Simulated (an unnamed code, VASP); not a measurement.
# Cross-check of InAs between VASP and the unnamed code

One calculation is typed for both programs; each brings its own data sets. How far apart do they land? The cell is generated by rule, not measured, and may not be a known phase. The structure shown is the end of the unnamed-code relaxation below.

Method: plane waves, with VASP 6.6.1 beside it; PBE, in the unnamed code.

## (1) The starting structure

It takes space group I-4m2 (No. 119, tetragonal). The conventional cell has a = 4.398 Å, b = 4.398 Å, c = 6.143 Å, α = 90.00°, β = 90.00°, γ = 90.00°. Nearest to In lie 4 As at 2.68 Å. Nearest to As lie 4 In at 2.68 Å. Farther neighbours are not listed.

## (2) the unnamed code: relaxation, PBE

The unnamed code runs on its default PAW (the set named soft_2) files.

This run makes the geometry at which the two programs are then compared.

input.yaml reads:

```yaml
crystal:
  lattice:
    - [4.398, 0.0, 0.0]
    - [0.0, 4.398, 0.0]
    - [0.0, 0.0, 6.1692021269]
  atoms:
    - { symbol: In, position: [0.0, 0.0, 0.0] }
    - { symbol: As, position: [0.5, 0.0, 0.25] }
    - { symbol: In, position: [0.5, 0.5, 0.5] }
    - { symbol: As, position: [0.0, 0.5, 0.75] }
kpoints:
  mp_grid: { grid: [6, 6, 4] }
scf:
  occupations: { method: fixed }
  max_iter: 120
hamiltonian:
  xc: pbe
output: {}
relax:
  f_tol: 0.01
  max_steps: 40
  cell: { fix: [a, b, angles] }
```

On the command line:

```console
> dft run input.yaml --threads 4 --pin off --max-ram 8192MiB --backend cpu --events-out ev --progress --plain --runs-dir out
```

Numbers of over 12 decimals in the logs are rounded to 6 here.

What it wrote:

```text
Engine: dft, aarch64-unknown-linux-gnu
Pseudopotentials: kind: paw
Pseudopotential: In, paw, valence charge 13, recommended cutoff 420 eV (normal), In.paw
Pseudopotential: As, paw, valence charge 15, recommended cutoff 420 eV (normal), As.paw
Functional definition: PBE
  parameter kappa = 0.804
  parameter beta = 0.066725
  exchange = pbe_x(kappa = kappa, mu = beta*pi^2/3)
  correlation = pbe_c(beta = beta)
Crystal: 4 atoms, lattice volume = 119.327 Å³
Basis set: ecut = 420 eV, 2357 PW (Γ), exchange–correlation on 60×60×90 points (8 copies of the dense FFT grid, shifted against one another)
Bands: 34, of which v1, the nominal top of the filled ones, is band 28 counted from 1 (27 counted from 0)
Symmetry: 16 space group operations
Space group: I-4m2 (ITA 119), of the structure as read, at distance tolerance 4.9e-5 Å
k-points: 30 of 144 (time reversal used)
Non-local potential: In, projectors of the file, l = 0: 2, l = 1: 2, l = 2: 2, l = 3: 2
Non-local potential: As, projectors of the file, l = 0: 2, l = 1: 2, l = 2: 3, l = 3: 1
PAW form: soft (Blöchl's): semilocal exchange-correlation on the pseudo side does not see the compensation charge
PAW one-centre angular grid: In, 590 points (default); XC on 64 Gauss nodes
PAW one-centre angular grid: As, 590 points (default); XC on 64 Gauss nodes
Initial density: superposition of atomic densities (neutral atoms: chi_scale 0, normalization atom), corrected by the library's trained network
Initial wavefunctions: pseudopotential atomic-orbital guess
Functional: x = pbe(κ = 0.804, μ = 0.219515), c = pbe(β = 0.066725)
SCF iter   1: F=—  HF=-20908.932106 eV  |F-HF|=—  |Δ(HF+E_count)|=         —  Δρ=2.47e-3  dr2=1.62e-2  ethr=1.77e-3  ⟨swp⟩=5.0  Hψ=3443  notcnv=0  defer=113
preconditioner: auto → Resta (q_TF=auto, 2.405 Å⁻¹)  ε∞=3.2  [insulator: Δε(μ)=0.037 eV  Ē_g=13.736 eV  n_scr=28 (ndim 8)  ℏωp=20.4 eV  f_vac=0.125  ε∞_Penn≈3.2]
SCF iter   2: F=—  HF=-20908.925644 eV  |F-HF|=—  |Δ(HF+E_count)|=   6.46e-3  Δρ=1.17e-3  dr2=2.92e-3  ethr=2.90e-5  ⟨swp⟩=2.0  Hψ=1856  notcnv=0  defer=120
SCF iter   3: F=—  HF=-20908.925303 eV  |F-HF|=—  |Δ(HF+E_count)|=   3.41e-4  Δρ=3.98e-4  dr2=3.59e-4  ethr=5.22e-6  ⟨swp⟩=3.0  Hψ=1564  notcnv=0  defer=120
SCF iter   4: F=—  HF=-20908.925432 eV  |F-HF|=—  |Δ(HF+E_count)|=   1.29e-4  Δρ=1.86e-4  dr2=6.72e-5  ethr=6.42e-7  ⟨swp⟩=2.0  Hψ=1192  notcnv=0  defer=90
automatic band count: iteration 4 solves 33 bands in place of 34: the levels show a gap, and the empty bands left out lie too high to hold charge; the band table lists the bands solved (type scf.n_extra_bands for more)
SCF iter   5: F=—  HF=-20908.925526 eV  |F-HF|=—  |Δ(HF+E_count)|=   9.37e-5  Δρ=4.55e-5  dr2=2.50e-6  ethr=1.20e-7  ⟨swp⟩=3.0  Hψ=1536  notcnv=0  defer=75
SCF iter   6: F=—  HF=-20908.925528 eV  |F-HF|=—  |Δ(HF+E_count)|=   2.51e-6  Δρ=2.18e-5  dr2=4.01e-7  ethr=4.47e-9  ⟨swp⟩=2.0  Hψ=1804  notcnv=0  defer=83
SCF iter   7: F=-20908.925529 eV  HF=-20908.925529 eV  |F-HF|=3.38e-9  |Δ(HF+E_count)|=   5.71e-7  Δρ=5.74e-6  dr2=3.10e-8  ethr=1.79e-10  ⟨swp⟩=4.9  Hψ=3724  notcnv=0
SCF 1 converged in 7 iterations: F = -20908.925529 eV  dr2 = 3.10e-8
  greatest PAW one-centre occupation: 0.999 electrons in one spin orbital (limit 2), on the As atom at site 3 (counted from 0), in its partial waves of l = 2
relax step   1: F+E_penalty+E_count = -20908.92552892 eV  Δ(F+E_penalty+E_count) = +0.000e0 eV  max|allowed force component| = 2.754e-17 eV/Å  Δτ_max = 0.0000 Å  P = -0.342 GPa  Ω = 119.327 Å³  fix = [a, b, alpha, beta, gamma]  reactions: a -0.365, b -0.365 GPa  (7 SCF iters, dr2 threshold 1.00e-7 eV, accepted)
[...]
relax step   2: F+E_penalty+E_count = -20908.92610209 eV  Δ(F+E_penalty+E_count) = -5.732e-4 eV  max|allowed force component| = 5.638e-17 eV/Å  Δτ_max = 0.0000 Å  P = -0.093 GPa  Ω = 118.698 Å³  energy of the carried Pulay correction = +1.204e-4 eV  fix = [a, b, alpha, beta, gamma]  reactions: a -0.173, b -0.173 GPa  (5 SCF iters, dr2 threshold 2.21e-7 eV, accepted)
[...]
relax step   3: F+E_penalty+E_count = -20908.92610399 eV  Δ(F+E_penalty+E_count) = -1.905e-6 eV  max|allowed force component| = 5.497e-17 eV/Å  Δτ_max = 0.0000 Å  P = -0.140 GPa  Ω = 118.814 Å³  energy of the carried Pulay correction = +9.808e-5 eV  fix = [a, b, alpha, beta, gamma]  reactions: a -0.210, b -0.210 GPa  (4 SCF iters, dr2 threshold 1.13e-8 eV, accepted)
[...]
relax step   4: F+E_penalty+E_count = -20908.92599653 eV  Δ(F+E_penalty+E_count) = +1.075e-4 eV  max|allowed force component| = 5.594e-17 eV/Å  Δτ_max = 0.0000 Å  P = -0.140 GPa  Ω = 118.814 Å³  fix = [a, b, alpha, beta, gamma]  reactions: a -0.209, b -0.209 GPa  stress off target by 5.84e-4 GPa on what of the cell is left free  SCF on the basis re-selected at this cell (its energy is not comparable with the rows above)  (5 SCF iters)
basis re-selected at this cell: Δ(F+E_penalty+E_count) = +1.075e-4 eV, ΔP = +0.000 GPa vs the last step (what re-selecting the basis moved, of the pressure what is left beyond the Pulay correction that the steps carried, after the strain that the cell walked since its last selection, with what the two solves' SCF thresholds leave and, on support functions, any second-order correction that the steps lacked; it is no m [...]
SCF converged after 5 iterations
Free energy (F): -20908.925997 eV
Harris-Foulkes:  -20908.925997 eV  (|F-HF|=5.82e-11)
Internal energy: -20908.925997 eV  (E = F + TS)
E sigma→0 (E₀):  -20908.925997 eV
Fermi energy:    6.903972 eV
--- Per-component energies (eV) ---
  E_band       = -668.091533
  E_kinetic    = 690.410953
  E_local      = -6741.625970  (includes V_loc(G=0)·N_el)
  E_nonlocal   = -606.784949
  E_hartree    = 3244.716090
  E_xc         = -587.657667
  E_vxc        = -355.295403  (∫ρ·V_xc dr)
  E_paw        = -11981.175427  (= ΣΔE_a)
  E_vpaw       = -144.228501  (= ΣTr[D̂ρ^β])
  E_aug_tail   = 0.000069  (compensation charges beyond the density's cutoff)
  E_ewald      = -4926.809095
  E_smearing   = -0.000000  (= −TS)
  E_closure    = 0.000000  (closes the sum)
  Σ components = -20908.925997   (vs F -20908.925997, Δ=0.00e0)
--- Forces (eV/Å), atoms counted from 1 ---
  atom   1  In     0.00000000    -0.00000000    -0.00000000
  atom   2  As    -0.00000000     0.00000000    -0.00000000
  atom   3  In     0.00000000    -0.00000000    -0.00000000
  atom   4  As    -0.00000000     0.00000000    -0.00000000
  max |Σ_I F_I| component: 1.79e-16 eV/Å
--- Stress (GPa, compression-positive) ---
       -0.209295      -0.000000       0.000000
       -0.000000      -0.209295      -0.000000
        0.000000      -0.000000      -0.000584
  P = ⅓ Tr σ = -0.1397 GPa (-1.397 kbar)
--- Relaxed structure (3 steps of the walk, 3 accepted, 1 SCFs on fresh bases) ---
  F+E_penalty+E_count = -20908.92599653 eV   max|allowed force component| = 5.594e-17 eV/Å   (the final SCF, on the basis selected at the relaxed cell)
  cell:  # Å, volume = 118.8144 Å³
    - [4.398, 0.0, 0]
    - [0.0, 4.398, 0]
    - [0, 0, 6.142688]
  atoms:
    - { symbol: In, position: [0, 0, 0] }
    - { symbol: As, position: [0.5, 0, 0.250000] }
    - { symbol: In, position: [0.5, 0.5, 0.500000] }
    - { symbol: As, position: [0, 0.5, 0.750000] }
```

The job ended after 7.3 s (4 threads of Arm Neoverse V2, shared host; peak memory 0.43 GiB).

In the SCF lines HF is the Harris–Foulkes energy and dr2 the Hartree energy of the density residual, in eV; the loop may stop once dr2 is under the threshold and the program's other checks hold. Hψ counts applications of the Hamiltonian.

## (3) VASP: single point, PBE

The same cell, functional and mesh now go to VASP, with its own data sets.

Lines of VASP's logs that name or quote its potential files are left out.

INCAR reads:

```
SYSTEM = InAs
PREC = Accurate
ENCUT = 500
EDIFF = 1E-06
NELM = 120
ISMEAR = 0
SIGMA = 0.01
LREAL = .FALSE.
ALGO = Normal
GGA = PE
NBANDS = 24
LORBIT = 11
LWAVE = .FALSE.
LCHARG = .FALSE.
ISIF = 2
LASPH = .TRUE.
GGA_COMPAT = .FALSE.
```

POSCAR reads:

```
InAs
1.0
    4.3980000000      0.0000000000      0.0000000000
    0.0000000000      4.3980000000      0.0000000000
    0.0000000000      0.0000000000      6.1426884815
In As
2 2
Direct
    0.0000000000      0.0000000000      0.0000000000
    0.5000000000      0.5000000000      0.5000000000
    0.5000000000      0.0000000000      0.2500000000
    0.0000000000      0.5000000000      0.7500000000
```

KPOINTS reads:

```
Automatic mesh
0
Gamma
6 6 4
0 0 0
```

PAW data sets: In_d and As (PBE family, release 64).

On the command line:

```console
> mpirun -np 1 vasp_std
```

What it wrote:

```text
[banner, memory and clock lines left out]
running    1 mpi-ranks, on    1 nodes
 distrk:  each k-point on    1 cores,    1 groups
 distr:  one band on    1 cores,    1 groups

 POSCAR found type information on POSCAR InAs
 POSCAR found :  2 types and       4 ions
 LDA part: xc-table for (Slater+PW92), standard interpolation
 POSCAR, INCAR and KPOINTS ok, starting setup
 FFT: planning ... GRIDC
 FFT: planning ... GRID_SOFT
 FFT: planning ... GRID
 WAVECAR not read
 entering main loop
       N       E                     dE             d eps       ncg     rms          rms(c)
DAV:   1     0.285238553952E+03    0.28524E+03   -0.15953E+04  1440   0.157E+03
DAV:   2     0.115856753602E+02   -0.27365E+03   -0.26769E+03  1456   0.379E+02
DAV:   3    -0.149591852960E+02   -0.26545E+02   -0.26344E+02  1880   0.134E+02
DAV:   4    -0.158826012072E+02   -0.92342E+00   -0.92293E+00  1624   0.282E+01
DAV:   5    -0.159361897925E+02   -0.53589E-01   -0.53586E-01  2368   0.582E+00    0.576E+00
DAV:   6    -0.154557676213E+02    0.48042E+00   -0.96928E-01  1960   0.128E+01    0.314E+00
DAV:   7    -0.154258171131E+02    0.29951E-01   -0.41170E-01  2216   0.382E+00    0.944E-01
DAV:   8    -0.154263158847E+02   -0.49877E-03   -0.43635E-02  2024   0.245E+00    0.284E-01
DAV:   9    -0.154267664044E+02   -0.45052E-03   -0.55837E-03  2128   0.106E+00    0.130E-01
DAV:  10    -0.154271608874E+02   -0.39448E-03   -0.60728E-04  1568   0.167E-01    0.804E-02
DAV:  11    -0.154273088480E+02   -0.14796E-03   -0.47275E-04  1592   0.190E-01    0.539E-02
DAV:  12    -0.154273031412E+02    0.57068E-05   -0.41850E-05  1896   0.562E-02    0.167E-02
DAV:  13    -0.154273028098E+02    0.33144E-06   -0.88287E-06  1672   0.153E-02
   1 F= -.15427303E+02 E0= -.15427303E+02  d E =-.146442E-06
```

Parts of OUTCAR (step 3):

```text
ion  position               nearest neighbor table
   1  0.000  0.000  0.000-   3 2.68   4 2.68   4 2.68   3 2.68
   2  0.500  0.500  0.500-   3 2.68   4 2.68   3 2.68   4 2.68
   3  0.500  0.000  0.250-   1 2.68   2 2.68   2 2.68   1 2.68
   4  0.000  0.500  0.750-   1 2.68   2 2.68   1 2.68   2 2.68

  LATTYP: Found a simple tetragonal cell.
 ALAT       =     4.3980000000
 C/A-ratio  =     1.3967004278

 Subroutine GETGRP returns: Found  8 space group operations
 (whereof  8 operations were pure point group operations)

The static configuration has the point symmetry D_2d.

 Found     30 irreducible k-points:

   k-points           NKPTS =     30   k-points in BZ     NKDIM =     30   number of bands    NBANDS=     24

   dimension x,y,z NGX =    32 NGY =   32 NGZ =   48
   dimension x,y,z NGXF=    64 NGYF=   64 NGZF=   96

   ENCUT  =  500.0 eV  36.75 Ry    6.06 a.u.   8.02  8.02 11.20*2*pi/ulx,y,z

   NELECT =      36.0000    total number of electrons

 k-points in reciprocal lattice and weights: Automatic mesh
   0.00000000  0.00000000  0.00000000       0.007
   0.16666667  0.00000000  0.00000000       0.028
   0.33333333  0.00000000  0.00000000       0.028
   0.50000000  0.00000000  0.00000000       0.014
   0.16666667  0.16666667  0.00000000       0.028
   0.33333333  0.16666667  0.00000000       0.056
   0.50000000  0.16666667  0.00000000       0.028
   0.33333333  0.33333333  0.00000000       0.028
   0.50000000  0.33333333  0.00000000       0.028
[...]
0.50000000  0.33333333  0.50000000       0.028
   0.50000000  0.50000000  0.50000000       0.007

 average (electrostatic) potential at core
       1 -97.1816       2 -97.1816       3 -50.2381       4 -50.2381

 E-fermi :   3.8181

 k-point     1 :       0.0000    0.0000    0.0000
  band No.  band energies     occupation
    ...
     14       1.6761      2.00000
     15       1.6761      2.00000
     16       3.2473      2.00000
     17       3.7917      1.99981
     18       3.7917      1.99981
     19       3.8432      0.00038
     20       5.4335      0.00000
     21       5.7787      0.00000
     22       7.6645      0.00000
     23       7.6878      0.00000
    ...

 k-point     2 :       0.1667    0.0000    0.0000
  band No.  band energies     occupation
    ...
     14       1.1413      2.00000
     15       1.7653      2.00000
     16       1.8306      2.00000
     17       3.3647      2.00000
     18       3.6951      2.00000
     19       4.9096      0.00000
     20       5.7170      0.00000
     21       6.8245      0.00000
     22       7.6196      0.00000
     23       7.8530      0.00000
    ...

 k-point     3 :       0.3333    0.0000    0.0000
  band No.  band energies     occupation
    ...
     14       0.1882      2.00000
     15       0.8022      2.00000
     16       2.2564      2.00000
     17       2.2994      2.00000
     18       3.3703      2.00000
     19       5.7451      0.00000
     20       6.0487      0.00000
     21       8.0055      0.00000
     22       8.3381      0.00000
     23       8.6089      0.00000
    ...

  Total       -0.1180289     -0.1180289      0.0342872      0.0000000      0.0000000      0.0000000
  in kB       -1.5915850     -1.5915850      0.4623528      0.0000000      0.0000000      0.0000000
  external PRESSURE =      -0.9069390 kB  Pullay stress =       0.0000000 kB

  energy-cutoff  :      500.00
  volume of cell :      118.81
      direct lattice vectors                 reciprocal lattice vectors
     4.398000000  0.000000000  0.000000000     0.227376080  0.000000000  0.000000000
     0.000000000  4.398000000  0.000000000     0.000000000  0.227376080  0.000000000
     0.000000000  0.000000000  6.142688481     0.000000000  0.000000000  0.162795167

 POSITION                                       TOTAL-FORCE (eV/Angst)
 -----------------------------------------------------------------------------------
      0.00000      0.00000      0.00000         0.000000     -0.000000     -0.000000
      2.19900      2.19900      3.07134        -0.000000      0.000000      0.000000
      2.19900      0.00000      1.53567         0.000000      0.000000     -0.000000
      0.00000      2.19900      4.60702         0.000000      0.000000     -0.000000
 -----------------------------------------------------------------------------------
    total drift:                                0.000000      0.000000     -0.000000

  FREE ENERGIE OF THE ION-ELECTRON SYSTEM (eV)
  ---------------------------------------------------
  free  energy   TOTEN  =       -15.4273028098 eV

  energy  without entropy=      -15.4273026634  energy(sigma->0) =      -15.42730274

 total charge
# of ion       s       p       d       tot
------------------------------------------
    1        0.850   0.667   9.880  11.397
    2        0.850   0.667   9.880  11.397
    3        1.226   1.524   0.019   2.769
    4        1.226   1.524   0.019   2.769
--------------------------------------------------
tot          4.153   4.382  19.796  28.331

[... 3 further parts left out ...]
```

The run ends at a pressure of -0.09 GPa.

## (4) Differences

Known differences besides the potentials themselves: fixed occupations in the unnamed code, narrow Gaussian smearing in VASP; the data sets hold 56 valence electrons in the unnamed code (on its default PAW (the set named soft_2) files) and 36 in VASP; the cutoff is 420 eV in the unnamed code and 500 eV in VASP; the unnamed code's pressure holds a Pulay correction, VASP's none. Total energies have different zeros and are not compared.

Both answers:

```
              quantity  unnamed  VASP  difference
        pressure (GPa)   -0.14  -0.09       -0.05
gap on the k mesh (eV)   0.051  0.051       0.000
```

A gap on the mesh is an upper bound, since the band edges may lie between its points.

## (5) Outcome

```yaml
difference_in_gap_on_the_k_mesh_single_point_pbe: -5.0e-5 eV
```

**Reading.** The difference in gap on the k mesh is -5.0e-5 eV (single point, PBE), within the 0.08 eV picked in this series as the mark of a large difference. The data sets hold unlike numbers of valence electrons (56 in the unnamed code and 36 in VASP), so part of the differences may come from the potentials. How closely two codes agree says nothing of how well the functional describes the real material.

[Lines on the potential files, build, host, timing and source positions are cut from VASP's logs without a mark.]

[Logs are printed without paths, hosts, clocks, repeated set-up lines and the standing remarks that a program may print on its own settings, such as how far it seeks lower states.]

[Hosts, paths, dates, database ids (printed as entryN), source tags and the programs' standing remarks are cut or masked in the printed files.]

[VASP runs that did not converge can be left out without a line of their own.]
